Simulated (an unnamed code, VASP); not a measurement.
## Cross-check of SnO2 between VASP and the unnamed code

One calculation is typed for both programs; each brings its own data sets. How far apart do they land? The cell is taken from a series of runs on this material, whose earlier steps may have relaxed, scaled, displaced or heated it; both programs get it as it stands.

Main program and level: unnamed code; plane waves, with VASP 6.6.1 beside it; LDA.

**1. The structure**

The cell holds 3 atoms: 1 Sn and 2 O. Its edges and angles: a = 3.320 Å, b = 3.320 Å, c = 20.000 Å, α = 90.0°, β = 90.0°, γ = 120.0°. Vacuum lies along c.

As a file:

```cif
data_structure
_symmetry_space_group_name_H-M 'P 1'
_symmetry_Int_Tables_number 1
_cell_length_a 3.3200
_cell_length_b 3.3200
_cell_length_c 20.0000
_cell_angle_alpha 90.000
_cell_angle_beta 90.000
_cell_angle_gamma 120.000
_cell_volume 190.91
loop_
_atom_site_label
_atom_site_type_symbol
_atom_site_fract_x
_atom_site_fract_y
_atom_site_fract_z
_atom_site_occupancy
Sn1 Sn 0.33333 0.66667 0.50000 1
O2 O 0.66667 0.33333 0.56125 1
O3 O 0.66667 0.33333 0.43875 1
```

**2. VASP: single point, LDA**

A single point takes one fixed geometry, so differences don't come from the geometry; what else differs is listed under the comparison.

Lines of VASP's logs that name or quote its potential files are left out.

INCAR

```
SYSTEM = SnO2
PREC = Accurate
ENCUT = 520
EDIFF = 1E-06
NELM = 120
ISMEAR = 0
SIGMA = 0.1
LREAL = .FALSE.
ALGO = Normal
GGA = PW92
NBANDS = 19
LORBIT = 11
LWAVE = .FALSE.
LCHARG = .FALSE.
ISIF = 2
LDIPOL = .TRUE.
IDIPOL = 3
DIPOL = 0.5 0.5 0.5
LVHAR = .TRUE.
LASPH = .TRUE.
GGA_COMPAT = .FALSE.
NELMDL = -8
```

POSCAR

```
SnO2
1.0
    3.3200000000      0.0000000000      0.0000000000
   -1.6600000000      2.8752000000      0.0000000000
    0.0000000000      0.0000000000     20.0000000000
Sn O
1 2
Direct
    0.3333330000      0.6666670000      0.5000000000
    0.6666663333      0.3333336667      0.5612500000
    0.6666663333      0.3333336667      0.4387500000
```

KPOINTS

```
Automatic mesh
0
Gamma
6 6 1
0 0 0
```

The projector-augmented-wave data sets are Sn_d and O (LDA family, release 64).

Started as:

```bash
$ mpirun -np 1 vasp_std
```

Numbers of over 12 decimals in the logs are rounded to 6 here.

Output:

```text
[banner, memory and clock lines left out]
running    1 mpi-ranks, on    1 nodes
 distrk:  each k-point on    1 cores,    1 groups
 distr:  one band on    1 cores,    1 groups

 POSCAR found type information on POSCAR SnO
 POSCAR found :  2 types and       3 ions
|                                                                             |
|               ----> ADVICE to this user running VASP <----                  |
|                                                                             |
|     You enforced a specific xc type in the INCAR file but a different       |
|     [... a line on the potential file left out ...]
|     I HOPE YOU KNOW WHAT YOU ARE DOING!                                     |
|                                                                             |

 LDA part: xc-table for (Slater(with rela. corr.)+PW92), standard interpolation
 POSCAR, INCAR and KPOINTS ok, starting setup
 FFT: planning ... GRIDC
 FFT: planning ... GRID_SOFT
 FFT: planning ... GRID
 WAVECAR not read
 entering main loop
       N       E                     dE             d eps       ncg     rms          rms(c)
DAV:   1     0.240147726971E+03    0.24015E+03   -0.12055E+04   266   0.120E+03
DAV:   2     0.127590554519E+02   -0.22739E+03   -0.22034E+03   344   0.296E+02
DAV:   3    -0.201515957039E+02   -0.32911E+02   -0.32665E+02   329   0.133E+02
DAV:   4    -0.211562022034E+02   -0.10046E+01   -0.10039E+01   338   0.286E+01
DAV:   5    -0.211761519137E+02   -0.19950E-01   -0.19946E-01   328   0.405E+00
DAV:   6    -0.211771001208E+02   -0.94821E-03   -0.94819E-03   375   0.875E-01
DAV:   7    -0.211771327577E+02   -0.32637E-04   -0.32637E-04   354   0.120E-01
DAV:   8    -0.211771329597E+02   -0.20201E-06   -0.20208E-06   330   0.107E-02    0.976E+00
DAV:   9    -0.183653482641E+02    0.28118E+01   -0.16370E+01   388   0.675E+01    0.474E+00
DAV:  10    -0.182169642644E+02    0.14838E+00   -0.12638E+00   294   0.860E+00    0.209E+00
DAV:  11    -0.181596947546E+02    0.57270E-01   -0.18756E-01   325   0.313E+00    0.640E-01
DAV:  12    -0.181503914859E+02    0.93033E-02   -0.16738E-02   381   0.124E+00    0.171E-01
DAV:  13    -0.181511612107E+02   -0.76972E-03   -0.19835E-03   286   0.419E-01    0.531E-02
DAV:  14    -0.181514767573E+02   -0.31555E-03   -0.45822E-04   380   0.190E-01    0.353E-02
DAV:  15    -0.181516153644E+02   -0.13861E-03   -0.14331E-04   292   0.693E-02    0.150E-02
DAV:  16    -0.181518843066E+02   -0.26894E-03   -0.14157E-04   292   0.488E-02    0.112E-02
DAV:  17    -0.181519645973E+02   -0.80291E-04   -0.23480E-05   329   0.265E-02    0.673E-03
DAV:  18    -0.181519977525E+02   -0.33155E-04   -0.64004E-06   300   0.195E-02    0.362E-03
DAV:  19    -0.181520055570E+02   -0.78045E-05   -0.11119E-06   262   0.670E-03    0.158E-03
DAV:  20    -0.181520085998E+02   -0.30428E-05   -0.30764E-07   259   0.434E-03    0.705E-04
DAV:  21    -0.181520087081E+02   -0.10824E-06   -0.55705E-08   236   0.141E-03
   1 F= -.18152009E+02 E0= -.18148200E+02  d E =-.761667E-02
```

From OUTCAR (step 2):

```text
ion  position               nearest neighbor table
   1  0.333  0.667  0.500-   2 2.27   3 2.27   2 2.27   3 2.27   2 2.27   3 2.27
   2  0.667  0.333  0.561-   1 2.27   1 2.27   1 2.27
   3  0.667  0.333  0.439-   1 2.27   1 2.27   1 2.27

  LATTYP: Found a hexagonal cell.
 ALAT       =     3.3200000000
 C/A-ratio  =     6.0240963855

 Subroutine GETGRP returns: Found 12 space group operations
 (whereof 12 operations were pure point group operations)

The static configuration has the point symmetry D_3h.

 Found      7 irreducible k-points:

   k-points           NKPTS =      7   k-points in BZ     NKDIM =      7   number of bands    NBANDS=     19

   dimension x,y,z NGX =    28 NGY =   28 NGZ =  150
   dimension x,y,z NGXF=    56 NGYF=   56 NGZF=  300

   ENCUT  =  520.0 eV  38.22 Ry    6.18 a.u.   6.17  6.17 37.19*2*pi/ulx,y,z

   NELECT =      26.0000    total number of electrons

 k-points in reciprocal lattice and weights: Automatic mesh
   0.00000000  0.00000000  0.00000000       0.028
   0.16666667  0.00000000  0.00000000       0.167
   0.33333333  0.00000000  0.00000000       0.167
   0.50000000  0.00000000  0.00000000       0.083
   0.16666667  0.16666667  0.00000000       0.167
   0.33333333  0.16666667  0.00000000       0.333
   0.33333333  0.33333333  0.00000000       0.056

 dipolmoment           0.000000      0.000000      0.000000 electrons x Angstroem

 average (electrostatic) potential at core
       1-111.7291       2 -80.6621       3 -80.6621

 E-fermi :  -5.4481

 k-point     1 :       0.0000    0.0000    0.0000
  band No.  band energies     occupation
    ...
     10      -7.2818      2.00000
     11      -6.5915      2.00000
     12      -6.5915      2.00000
     13      -5.9680      2.00000
     14      -5.7197      1.99988
     15      -1.2310      0.00000
     16       2.4109      0.00000
     17       2.7599      0.00000
     18       3.1371      0.00000
     19       3.2047      0.00000

 k-point     2 :       0.1667    0.0000    0.0000
  band No.  band energies     occupation
    ...
      9      -8.1242      2.00000
     10      -7.5697      2.00000
     11      -7.3251      2.00000
     12      -6.6320      2.00000
     13      -5.8689      2.00000
     14      -4.6834      0.00000
     15      -0.2251      0.00000
     16       1.1391      0.00000
     17       2.8413      0.00000
     18       3.2267      0.00000
    ...

 k-point     3 :       0.3333    0.0000    0.0000
  band No.  band energies     occupation
    ...
      9      -8.7214      2.00000
     10      -8.4138      2.00000
     11      -8.1017      2.00000
     12      -6.7110      2.00000
     13      -5.6681      1.99814
     14      -3.6257      0.00000
     15      -0.9121      0.00000
     16       1.4053      0.00000
     17       3.3939      0.00000
     18       4.0780      0.00000
    ...

  Total       -7.7573629     -7.7573395     -1.9299516      0.0000000      0.0000000      0.0000000
  in kB      -65.1011341    -65.1009376    -16.1964885      0.0000000      0.0000000      0.0000000
  external PRESSURE =     -48.7995201 kB  Pullay stress =       0.0000000 kB

  energy-cutoff  :      520.00
  volume of cell :      190.91
      direct lattice vectors                 reciprocal lattice vectors
     3.320000000  0.000000000  0.000000000     0.301204819  0.173900946  0.000000000
    -1.660000000  2.875200000  0.000000000     0.000000000  0.347801892  0.000000000
     0.000000000  0.000000000 20.000000000     0.000000000  0.000000000  0.050000000

 POSITION                                       TOTAL-FORCE (eV/Angst)
 -----------------------------------------------------------------------------------
     -0.00000      1.91680     10.00000        -0.000000      0.000000      0.000000
      1.66000      0.95840     11.22500        -0.000000      0.000000     -0.764908
      1.66000      0.95840      8.77500         0.000000      0.000000      0.764908
 -----------------------------------------------------------------------------------
    total drift:                                0.004487     -0.002453      0.000000

  FREE ENERGIE OF THE ION-ELECTRON SYSTEM (eV)
  ---------------------------------------------------
  free  energy   TOTEN  =       -18.1520087081 eV

  energy  without entropy=      -18.1443920396  energy(sigma->0) =      -18.14820037

 vacuum level on the upper side and lower side of the slab         2.830         2.830

 total charge
# of ion       s       p       d       tot
------------------------------------------
    1        0.997   0.870  10.139  12.006
    2        1.584   3.254   0.000   4.838
    3        1.584   3.254   0.000   4.838
--------------------------------------------------
tot          4.165   7.378  10.139  21.682

[... 3 further parts left out ...]
```

The run ends at a pressure of -4.88 GPa, with forces up to 0.76 eV/Å.

**3. The unnamed code: single point, LDA**

The unnamed code runs on its default PAW (the set named soft_2) files.

The same cell, functional (in two slightly different forms), mesh and smearing now go to the unnamed code, which takes its cutoff from its data sets.

input.yaml

```yaml
crystal:
  lattice:
    - [3.32, 0.0, 0.0]
    - [-1.66, 2.8752, 0.0]
    - [0.0, 0.0, 20.0]
  atoms:
    - { symbol: Sn, position: [0.333333, 0.666667, 0.5] }
    - { symbol: O, position: [0.666667, 0.333333, 0.56125] }
    - { symbol: O, position: [0.666667, 0.333333, 0.43875] }
  periodic: [true, true, false]
kpoints:
  mp_grid: { grid: [6, 6, 1] }
hamiltonian:
  xc: lda
scf:
  occupations: { method: gaussian, width: 0.1 }
output:
  forces: true
  stress: true
  eigenvalues: true
```

Started as:

```bash
$ dft run input.yaml --threads 8 --pin off --max-ram 14336MiB --backend cpu --events-out ev --progress --plain --runs-dir out
```

Output:

```text
Warning: crystal.periodic: the lattice vector that does not repeat stood 0.000° off the slab's normal, 20.000 Å along it as the deck builds it. The run solves the slab on a vector along the normal, 28.700 Å long, with every atom where it was (on the deck's vector they left 17.55 Å outside them, and the widest stretch free of ions among them is 1.23 Å). A fractional position that the run reports is one of the run's ce [...]
Warning: the atoms were moved onto the symmetric positions of the space group found under crystal.symmetry.tolerance 1.0e-5 (fractional; no operation is sought that the atoms, as they stand in a round, miss by more than twice it, and no atom is moved by as much as it), and the run uses the moved positions. Before a round's move an operation carried an atom to 4.43e-6 Å from where it should land, the largest such dist [...]
crystal.periodic: the lattice vector that does not repeat stood 0.000° off the slab's normal, 20.000 Å along it as the deck builds it. The run solves the slab on a vector along the normal, 28.700 Å long, with every atom where it was (on the deck's vector they left 17.55 Å outside them, and the widest stretch free of ions among them is 1.23 Å). A fractional position that the run reports is one of the run's cell, which [...]
Engine: dft, aarch64-unknown-linux-gnu
Pseudopotentials: kind: paw
Pseudopotential: Sn, paw, valence charge 14, recommended cutoff 420 eV (normal), Sn.paw
Pseudopotential: O, paw, valence charge 6, recommended cutoff 420 eV (normal), O.paw
Functional definition: SPW92
  exchange = slater_x
  correlation = pw_c
Crystal: 3 atoms, lattice volume = 273.961 Å³
Basis set: ecut = 420 eV, 5447 PW (Γ)
Bands: 17, of which v1, the nominal top of the filled ones, is band 13 counted from 1 (12 counted from 0)
Symmetry: 12 space group operations
Space group: P-6m2 (ITA 187), of the structure as read, at distance tolerance 6.5e-5 Å
k-points: 7 of 36 (time reversal used)
Non-local potential: Sn, projectors of the file, l = 0: 2, l = 1: 2, l = 2: 2, l = 3: 2
Non-local potential: O, projectors of the file, l = 0: 2, l = 1: 2, l = 2: 1
PAW form: soft (Blöchl's): semilocal exchange-correlation on the pseudo side does not see the compensation charge
PAW frozen core: Sn, regenerated for the run's functional, and the local potential with it (the file was generated under x = pbe(κ = 0.804, μ = 0.219515), c = pbe(β = 0.066725))
PAW frozen core: O, regenerated for the run's functional, and the local potential with it (the file was generated under x = pbe(κ = 0.804, μ = 0.219515), c = pbe(β = 0.066725))
PAW one-centre angular grid: Sn, 590 points (default); XC on 64 Gauss nodes
PAW one-centre angular grid: O, 110 points (default); XC on 64 Gauss nodes
Initial density: superposition of atomic densities (neutral atoms: chi_scale 0, normalization atom), corrected by the library's trained network
Initial wavefunctions: pseudopotential atomic-orbital guess
Functional: x = slater, c = lda
SCF iter   1: F=—  HF=-6987.214880 eV  |F-HF|=—  |Δ(HF+E_count)|=         —  Δρ=9.03e-3  dr2=2.33e-1  ethr=1.77e-3  ⟨swp⟩=11.0  Hψ=995  notcnv=0
preconditioner: auto → LDOS  [insulator: Δε(μ)=0.734 eV  Ē_g=17.310 eV  σ=0.100 eV  W_gap=0.84  n_scr=16 (ndim 8)  ℏωp=11.4 eV  f_vac=0.812  D(μ)=1.51/eV (n_scr^D=8)  ε∞_Penn≈1.4  β→1.0]
SCF iter   2: F=—  HF=-6987.228423 eV  |F-HF|=—  |Δ(HF+E_count)|=   1.35e-2  Δρ=1.12e-2  dr2=3.32e-1  ethr=8.97e-4  ⟨swp⟩=3.3  Hψ=315  notcnv=0
SCF iter   3: F=—  HF=-6987.151784 eV  |F-HF|=—  |Δ(HF+E_count)|=   7.66e-2  Δρ=1.71e-3  dr2=6.41e-3  ethr=8.97e-4  ⟨swp⟩=2.3  Hψ=194  notcnv=0
SCF iter   4: F=—  HF=-6987.153315 eV  |F-HF|=—  |Δ(HF+E_count)|=   1.53e-3  Δρ=6.03e-4  dr2=5.92e-4  ethr=2.47e-5  ⟨swp⟩=3.7  Hψ=324  notcnv=0
SCF iter   5: F=—  HF=-6987.153245 eV  |F-HF|=—  |Δ(HF+E_count)|=   6.93e-5  Δρ=1.49e-4  dr2=3.23e-5  ethr=2.28e-6  ⟨swp⟩=3.4  Hψ=250  notcnv=0
SCF iter   6: F=—  HF=-6987.153256 eV  |F-HF|=—  |Δ(HF+E_count)|=   1.07e-5  Δρ=3.23e-5  dr2=2.48e-6  ethr=1.24e-7  ⟨swp⟩=3.4  Hψ=292  notcnv=0
SCF iter   7: F=—  HF=-6987.153258 eV  |F-HF|=—  |Δ(HF+E_count)|=   2.19e-6  Δρ=1.48e-5  dr2=3.61e-7  ethr=9.53e-9  ⟨swp⟩=3.3  Hψ=247  notcnv=0
SCF iter   8: F=-6987.153259 eV  HF=-6987.153259 eV  |F-HF|=2.65e-8  |Δ(HF+E_count)|=   1.85e-7  Δρ=2.50e-6  dr2=1.34e-8  ethr=3.85e-10  ⟨swp⟩=12.9  Hψ=826  notcnv=0
SCF 1 converged in 8 iterations: F = -6987.153259 eV  dr2 = 1.34e-8
  greatest PAW one-centre occupation: 0.995 electrons in one spin orbital (limit 2), on the Sn atom at site 0 (counted from 0), in its partial waves of l = 2
SCF converged after 8 iterations
Free energy (F): -6987.153259 eV
Harris-Foulkes:  -6987.153259 eV  (|F-HF|=2.65e-8)
Internal energy: -6987.145639 eV  (E = F + TS)
E sigma→0 (E₀):  -6987.149449 eV
Entropy (-TS):   -0.007620 eV (-2.540 meV/atom)
Fermi energy:    -8.274203 eV
--- Per-component energies (eV) ---
  E_band       = -523.376830
  E_kinetic    = 526.470731
  E_local      = -40389.673369  (includes V_loc(G=0)·N_el)
  E_nonlocal   = 73.356123
  E_hartree    = 19990.732846
  E_xc         = -518.013327
  E_vxc        = -277.982805  (∫ρ·V_xc dr)
  E_paw        = -4293.857005  (= ΣΔE_a)
  E_vpaw       = -437.009857  (= ΣTr[D̂ρ^β])
  E_aug_tail   = 0.004692  (compensation charges beyond the density's cutoff)
  E_ewald      = 17623.214929
  E_core_change = 0.618741  (= ΣΔE_core)
  E_smearing   = -0.007620  (= −TS)
  E_closure    = -0.000000  (closes the sum)
  Σ components = -6987.153259   (vs F -6987.153259, Δ=0.00e0)
--- Forces (eV/Å), atoms counted from 1 ---
  atom   1  Sn     0.00000000    -0.00000000     0.00000000
  atom   2  O      0.00000000     0.00000000    -0.79878437
  atom   3  O      0.00000000     0.00000000     0.79878437
  max |Σ_I F_I| component: 3.70e-17 eV/Å
--- 2D stress c σ (N/m, compression-positive) ---
      -13.176695      -0.000000       0.000000
        0.000000     -13.176695       0.000000
        0.000000       0.000000       0.000000
  P = ½ c Tr σ = -13.1767 N/m
--- Band table (eV; the first three rows and the last of 7) ---
  k-point 0: bands = [... 9 lower, -10.0976, -9.4076, -9.4076, -8.7939, -8.5340, -4.0500, -0.4035, -0.1270]
  k-point 1: bands = [... 9 lower, -10.3848, -10.1406, -9.4481, -8.6947, -7.5016, -3.0450, -1.6775, 0.0239]
  k-point 2: bands = [... 9 lower, -11.2283, -10.9156, -9.5271, -8.4940, -6.4511, -3.7255, -1.4139, 0.5805]
  k-point 6: bands = [... 9 lower, -11.4071, -11.2623, -10.2611, -8.3472, -5.2667, -3.8788, -0.3677, -0.1264]
```

Elapsed: 0.66 s, on 8 threads of Arm Neoverse V2, shared host; peak memory 0.5 GiB.

The column dr2 measures how far the density is from self-consistency, as an energy; F and HF (Harris–Foulkes) agree once it is small.

**4. Comparison**

Known differences besides the potentials themselves: the unnamed code cuts the interaction across the vacuum, VASP repeats the sheet with a dipole correction (LDIPOL); the cutoff is 420 eV in the unnamed code and 520 eV in VASP; VASP's log shows a relativistic correction to its local exchange, the unnamed code's none. Total energies have different zeros and are not compared.

Forces (eV/Å; atoms numbered as in POSCAR):

```
atom       unnamed x, y, z          VASP x, y, z
 Sn1   0.000, 0.000, 0.000   0.000, 0.000, 0.000
  O2  0.000, 0.000, -0.799  0.000, 0.000, -0.765
  O3   0.000, 0.000, 0.799   0.000, 0.000, 0.765
```

The forces differ by 16 meV/Å r.m.s., which is 4.4 % of the r.m.s. force of 0.361 eV/Å (both taken over all components). Where the cell holds vacuum, a pressure given here is an average over it and none of the material.

**5. Summary of results**

- r.m.s. force difference (single point, LDA): 4.4 % of the r.m.s. force

The r.m.s. force difference is 4.4 % of the r.m.s. force (single point, LDA), beyond the 3 % picked in this series as the mark of a large difference. What causes the difference of the single point, LDA pair stays open here. How closely two codes agree says nothing of how well the functional describes the real material.

[Lines on the potential files, build, host, timing and source positions are cut from VASP's logs without a mark.]

[Logs are printed without paths, hosts, clocks, repeated set-up lines and the standing remarks that a program may print on its own settings, such as how far it seeks lower states.]

[Hosts, paths, dates, database ids (printed as entryN), source tags and the programs' standing remarks are cut or masked in the printed files.]

[VASP runs that did not converge can be left out without a line of their own.]
